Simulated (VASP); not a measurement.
# LiZn12 (a cell with a defect) in VASP: single point with PBEsol

Aim: the single point of LiZn12 (a cell with a defect) with PBEsol.

Program: VASP 6.6.1. These are calculated values, not measurements. Logs are shortened: lines on timing, memory, paths and dates and some standing lists are left out, and cuts for length are marked.

### 1 The crystal as given

The cell holds a defect, 13 atoms: a = 5.320 Å, b = 7.980 Å, c = 4.937 Å, α = 90.00°, β = 90.00°, γ = 120.00°.

The cell was built by a generator and needn't be a form met in nature.

### 2 Single point, PBEsol

The input, INCAR:

```
ALGO     = Fast           # electronic algorithm
EDIFF    = 1E-6           # SCF threshold, eV
ENCUT    = 520            # plane-wave cutoff, eV
GGA      = PS             # functional
ISIF     = 2              # what is computed and relaxed
ISMEAR   = -1             # smearing method
LASPH    = True           # aspherical terms in the spheres
LCHARG   = True           # write CHGCAR
LELF     = True           # ELF
LREAL    = False          # projectors in reciprocal space
LVHAR    = True         
LWAVE    = False          # write WAVECAR
NBANDS   = 86             # bands
NELM     = 100            # most SCF steps
PREC     = Accurate       # precision mode
SIGMA    = 0.05           # smearing width, eV
```

The input, KPOINTS:

```
k-points
0
Gamma
  3 2 3
```

The input, POSCAR:

```
LiZn12
1.0
    5.3200000000      0.0000000000      0.0000000000
   -3.9900000000      6.9108830000      0.0000000000
    0.0000000000      0.0000000000      4.9369600000
Zn Li
12 1
Direct
   -0.0529739336      0.0696437778      0.1018643052
    0.1637337796      0.2130986735      0.5830511084
   -0.0420442507      0.5685525279      0.1417674034
    0.2514643038      0.5712005253      0.5930370106
   -0.6988447965      0.4102370131      0.1147467267
    0.3449354822      0.9442498158      0.2915964480
    0.6591834722     -0.0370285534     -0.3200350013
    0.6743675566      0.2595326820      0.4451524825
    0.6153046774      0.2494037303     -0.0687670145
    0.7282708548      0.5396994856      0.7083711434
    0.4362784341      0.7261156064     -0.0069678507
    0.7323043276      0.7456789530      0.3154775408
    1.1464995923      0.9123002082      0.7998646941
```

Potentials or basis: VASP PAW PBE potentials, release 64 (Zn, Li_sv).

The run is started by

```console
> cat potpaw_PBE.64/Zn/POTCAR potpaw_PBE.64/Li_sv/POTCAR > POTCAR
> mpirun -np 1 vasp_std > vasp.out
```

OUTCAR:

```text
EDIFF = 1E-6
   ENCUT = 520
   GGA = PS
   ISIF = 2
   ISMEAR = -1
   LASPH = True
   LREAL = False
   NELM = 100
   PREC = Accurate

 ion  position               nearest neighbor table
   1  0.947  0.070  0.102-   5 2.41   7 2.47  12 2.48  13 2.50   2 2.64  11 2.78   2 2.81   9 2.90
                             6 2.91   6 2.99
   2  0.164  0.213  0.583-   7 2.46  13 2.59   1 2.64   8 2.64   4 2.66   5 2.68   1 2.81   9 2.85
                             8 2.89  10 2.89   5 2.96
   3  0.958  0.569  0.142-  11 2.32  10 2.42  12 2.42   9 2.50   8 2.62   5 2.69   4 2.71   6 2.76
                            10 3.01
   4  0.251  0.571  0.593-  11 2.28  12 2.61   2 2.66   3 2.71  10 2.73  10 2.73   5 2.76   7 2.81
                             8 2.92   5 2.95
   5  0.301  0.410  0.115-  11 2.33   1 2.41   2 2.68   3 2.69  12 2.70   9 2.72   4 2.76  10 2.81
                             4 2.95   2 2.96
   6  0.345  0.944  0.292-   8 2.36   7 2.50  11 2.51  13 2.61  13 2.68   3 2.76   9 2.77  12 2.83
                             1 2.91   1 2.99
   7  0.659  0.963  0.680-  11 2.26   2 2.46   1 2.47   6 2.50   8 2.60  13 2.62  12 2.66   9 2.71
                             4 2.81
   8  0.674  0.260  0.445-   6 2.36   9 2.42  10 2.48   9 2.55   7 2.60   3 2.62   2 2.64   2 2.89
                             4 2.92
   9  0.615  0.249  0.931-  10 2.35   8 2.42   3 2.50   8 2.55  13 2.68   7 2.71   5 2.72   6 2.77
                             2 2.85   1 2.90
  10  0.728  0.540  0.708-   9 2.35   3 2.42   8 2.48  12 2.54  13 2.72   4 2.73   4 2.73   5 2.81
                             2 2.89  11 2.99   3 3.01
  11  0.436  0.726  0.993-  12 2.19   7 2.26   4 2.28   3 2.32   5 2.33   6 2.51   1 2.78  13 2.79
                            10 2.99
  12  0.732  0.746  0.315-  11 2.19   3 2.42   1 2.48  10 2.54   4 2.61   7 2.66   5 2.70   6 2.83

  13  0.146  0.912  0.800-   1 2.50   2 2.59   6 2.61   7 2.62   9 2.68   6 2.68  10 2.72  11 2.79

  LATTYP: Found a simple monoclinic cell.
 ALAT       =     5.3200000000
 B/A-ratio  =     0.9280000000
 C/A-ratio  =     1.3228757068
 COS(beta)  =    -0.1889822292

  Lattice vectors:

 A1 = (   5.3200000000,   0.0000000000,   0.0000000000)
 A2 = (   0.0000000000,   0.0000000000,   4.9369600000)
 A3 = (  -1.3300000000,  -6.9108830000,   0.0000000000)

Analysis of symmetry for initial positions (statically):
=====================================================================
 Subroutine PRICEL returns:
 Original cell was already a primitive cell.

 Routine SETGRP: Setting up the symmetry group for a
 simple monoclinic supercell.

 Subroutine GETGRP returns: Found  1 space group operations
 (whereof  1 operations were pure point group operations)
 out of a pool of  4 trial point group operations.

The static configuration has the point symmetry C_1 .

Analysis of symmetry for dynamics (positions and initial velocities):
=====================================================================
 Subroutine PRICEL returns:
 Original cell was already a primitive cell.

 Routine SETGRP: Setting up the symmetry group for a
 simple monoclinic supercell.

 Subroutine GETGRP returns: Found  1 space group operations
 (whereof  1 operations were pure point group operations)
 out of a pool of  4 trial point group operations.

The dynamic configuration has the point symmetry C_1 .

 Subroutine INISYM returns: Found  1 space group operations
 (whereof  1 operations are pure point group operations),
 and found     1 'primitive' translations

----------------------------------------------------------------------------------------

                                     Primitive cell

  volume of cell :     181.5118

  direct lattice vectors                    reciprocal lattice vectors
     5.320000000  0.000000000  0.000000000     0.187969925  0.108524482  0.000000000
    -3.990000000  6.910883000  0.000000000     0.000000000  0.144699310  0.000000000
     0.000000000  0.000000000  4.936960000     0.000000000  0.000000000  0.202553798

  length of vectors
     5.320000000  7.980000241  4.936960000     0.217048971  0.144699310  0.202553798

  position of ions in fractional coordinates (direct lattice)
     0.947026066  0.069643778  0.101864305
     0.163733780  0.213098673  0.583051108
     0.957955749  0.568552528  0.141767403
     0.251464304  0.571200525  0.593037011
     0.301155204  0.410237013  0.114746727
     0.344935482  0.944249816  0.291596448
[... 44 lines left out ...]

 -----------------------------------------------------------------------------
|                                                                             |
|           W    W    AA    RRRRR   N    N  II  N    N   GGGG   !!!           |
|           W    W   A  A   R    R  NN   N  II  NN   N  G    G  !!!           |
|           W    W  A    A  R    R  N N  N  II  N N  N  G       !!!           |
|           W WW W  AAAAAA  RRRRR   N  N N  II  N  N N  G  GGG   !            |
|           WW  WW  A    A  R   R   N   NN  II  N   NN  G    G                |
|           W    W  A    A  R    R  N    N  II  N    N   GGGG   !!!           |
|                                                                             |
|     Your reciprocal lattice and k-lattice belong to different lattice       |
|     classes:                                                                |
|                                                                             |
|        The reciprocal lattice is simple monoclinic,                         |
|        whereas your k-lattice is hexagonal.                                 |
|                                                                             |
|     Results are often still useful ...                                      |
|                                                                             |
 -----------------------------------------------------------------------------

 Subroutine IBZKPT returns following result:
 ===========================================

 Found     10 irreducible k-points:

 Following reciprocal coordinates:
            Coordinates               Weight
  0.000000  0.000000  0.000000      1.000000
  0.333333  0.000000  0.000000      2.000000
  0.000000  0.500000  0.000000      1.000000
  0.333333  0.500000  0.000000      2.000000
  0.000000  0.000000  0.333333      2.000000
  0.333333  0.000000  0.333333      2.000000
 -0.333333 -0.000000  0.333333      2.000000
  0.000000  0.500000  0.333333      2.000000
  0.333333  0.500000  0.333333      2.000000
 -0.333333  0.500000  0.333333      2.000000
   k-points           NKPTS =     10   k-points in BZ     NKDIM =     10   number of bands    NBANDS=     86
   number of dos      NEDOS =    301   number of ions     NIONS =     13
   total plane-waves  NPLWV =  96000
   dimension x,y,z NGX =    40 NGY =   60 NGZ =   40
   dimension x,y,z NGXF=    80 NGYF=  120 NGZF=   80
   ions per type =              12   1
   NGX,Y,Z   is equivalent  to a cutoff of  12.50, 12.50, 13.47 a.u.
   NGXF,Y,Z  is equivalent  to a cutoff of  25.00, 25.00, 26.94 a.u.
 SYSTEM =  unknown system
   PREC   = accura    normal or accurate (medium, high low for compatibility)
   ISTART =      0    job   : 0-new  1-cont  2-samecut
   ICHARG =      2    charge: 1-file 2-atom 10-const
   ISPIN  =      1    spin polarized calculation?
   LNONCOLLINEAR =      F non collinear calculations
   LSORBIT =      F    spin-orbit coupling
   LASPH  =      T    aspherical Exc in radial PAW
   ENCUT  =  520.0 eV  38.22 Ry    6.18 a.u.   9.89 14.84  9.18*2*pi/ulx,y,z
   NELM   =    100;   NELMIN=  2; NELMDL= -5     # of ELM steps
   EDIFF  = 0.1E-05   stopping-criterion for ELM
   LREAL  =      F    real-space projection
   EDIFFG = 0.1E-04   stopping-criterion for IOM
   NSW    =      0    number of steps for IOM
   IBRION =     -1    ionic relax: 0-MD 1-quasi-New 2-CG
   NFREE  =      0    steps in history (QN), initial steepest desc. (CG)
   ISIF   =      2    stress and relaxation
   ISYM   =      2    0-nonsym 1-usesym 2-fastsym
   POTIM  = 0.5000    time-step for ionic-motion
   TEBEG  =    0.0;   TEEND  =   0.0 temperature during run
   PSTRESS=    0.0 pullay stress
   NELECT =     147.0000    total number of electrons
   NUPDOWN=      -1.0000    fix difference up-down
   EMIN   =  10.00;   EMAX   =-10.00  energy-range for DOS
   EFERMI =   0.00;   METHOD = LEGACY
   ISMEAR =    -1;   SIGMA  =   0.05  broadening in eV -4-tet -1-fermi 0-gaus
   EFERMI_NEDOS =   21; number of points for ismear=-14 and -15
   IALGO  =     68    algorithm
   IMIX   =      4    mixing-type and parameters
     AMIX     =   0.40;   BMIX     =  1.00
     AMIX_MAG =   1.60;   BMIX_MAG =  1.00
  volume/ion in A,a.u.               =      13.96        94.22
  Fermi-wavevector in a.u.,A,eV,Ry     =   1.525969  2.883663 31.682269  2.328581
  Thomas-Fermi vector in A             =   2.634067
   LORBIT       =      0    0 simple, 1 ext, 2 COOP (PROOUT), +10 PAW based schemes
   GGA     = PS    functional components
   LHFCALC =     F    Hartree Fock is set to
   AEXX    =    0.0000 exact exchange contribution
   IVDW    =     0    specifies the selected vdW correction
   LEPSILON=     F    determine dielectric tensor
   LRPA    =     F    only Hartree local field effects (RPA)
 non-spin polarized calculation
 RMM-DIIS sequential band-by-band and
  energy-cutoff  :      520.00
  volume of cell :      181.51
 maximum number of plane-waves:      4924
   NGX = 19   NGY = 29   NGZ = 19

 number of electron     146.9999989 magnetization

 Free energy of the ion-electron system (eV)
  ---------------------------------------------------
  ext. energy  EPLUGINS =         0.00000000
  ---------------------------------------------------
  free energy    TOTEN  =       -19.08113500 eV

  energy without entropy =      -19.05448370  energy(sigma->0) =      -19.06780935

 E-fermi :   3.4391     XC(G=0): -11.8136

 val. band max:        3.4299750609   @ k =   0.0000   0.0000   0.0000
 cond. band min:       3.4403688220   @ k =   0.0000   0.0000   0.3333
 fundamental gap:      0.0103937611
 Fermi energy:         3.4390673428

 k-point     1 :       0.0000    0.0000    0.0000
  band No.  band energies     occupation
      1     -42.1840      2.00000
      2      -7.5110      2.00000
      3      -5.7467      2.00000
      4      -5.6738      2.00000
      5      -5.5693      2.00000
      6      -5.5020      2.00000
[... 869 lines left out ...]
     84       9.3693      0.00000
     85       9.6771      0.00000
 [bands above 85 left out]

------------------------ aborting loop because EDIFF is reached ----------------------------------------

  FORCE on cell =-STRESS in cart. coord.  units (eV):
  Direction    XX          YY          ZZ          XY          YZ          ZX
  --------------------------------------------------------------------------------------
  -------------------------------------------------------------------------------------
  Total        3.3860579     12.3004312     14.3694649     -2.8931830      0.4127262      1.9073268
  in kB       29.8882285    108.5740751    126.8371271    -25.5376960      3.6430729     16.8356898
  external PRESSURE =      88.4331436 kB  Pullay stress =       0.0000000 kB

 VOLUME and BASIS-vectors are now :
 -----------------------------------------------------------------------------
  energy-cutoff  :      520.00
  volume of cell :      181.51
      direct lattice vectors                 reciprocal lattice vectors
     5.320000000  0.000000000  0.000000000     0.187969925  0.108524482  0.000000000
    -3.990000000  6.910883000  0.000000000     0.000000000  0.144699310  0.000000000
     0.000000000  0.000000000  4.936960000     0.000000000  0.000000000  0.202553798

 POSITION                                       TOTAL-FORCE (eV/Angst)
 -----------------------------------------------------------------------------------
      4.76030      0.48130      0.50290        -0.279027      0.135488      0.322569
      0.02080      1.47270      2.87850         0.084908      0.376443      0.045733
      2.82780      3.92920      0.69990        -0.371431     -0.289915      0.850783
     -0.94130      3.94750      2.92780        -0.473975     -0.494095     -1.115226
     -0.03470      2.83510      0.56650         0.425906     -0.623911      0.388812
     -1.93250      6.52560      1.43960        -0.535794     -0.555391     -0.509900
     -0.33540      6.65498      3.35696         0.108929      0.755330     -0.961621
      2.55210      1.79360      2.19770         0.575352      0.445049     -0.422467
      2.27830      1.72360      4.59746         0.099388     -1.148607      0.918430
      1.72100      3.72980      3.49720        -0.710312      0.569656     -0.864021
     -0.57620      5.01810      4.90256        -0.409214      0.816315     -0.333334
      0.92060      5.15330      1.55750         1.497884      0.645207      1.856613
     -2.86070      6.30480      3.94890        -0.012613     -0.631568     -0.176371
 -----------------------------------------------------------------------------------
    total drift:                               -0.000434      0.000059     -0.002971

  FREE ENERGIE OF THE ION-ELECTRON SYSTEM (eV)
  ---------------------------------------------------
  free  energy   TOTEN  =       -19.0811350048 eV

  energy  without entropy=      -19.0544837031  energy(sigma->0) =      -19.06780935
```

Wall time 4.6 min (1 thread of Intel Xeon Platinum 8488C (Sapphire Rapids), shared host); peak memory 0.34 GiB.

What came out:

```
Free energy            : -19.0811 eV
Largest force          : 2.471 eV/Å
Band gap on the k mesh : none (metal or under the smearing width)
```

Forces on the atoms (eV/Å):
```
Zn  -0.279  0.135  0.323
Zn   0.085  0.376  0.046
Zn  -0.371 -0.290  0.851
Zn  -0.474 -0.494 -1.115
Zn   0.426 -0.624  0.389
Zn  -0.536 -0.555 -0.510
Zn   0.109  0.755 -0.962
Zn   0.575  0.445 -0.422
Zn   0.099 -1.149  0.918
Zn  -0.710  0.570 -0.864
Zn  -0.409  0.816 -0.333
Zn   1.498  0.645  1.857
Li  -0.013 -0.632 -0.176
```

Caveat: the k mesh is coarse (spacing up to 0.45 Å⁻¹), so the values aren't converged; the cutoff is under 1.25 times the usual one of these potentials, so pressure, stress and relaxed cells hold a basis-set (Pulay) error; the PAW data sets were made with another functional, which shifts forces and pressure a little.
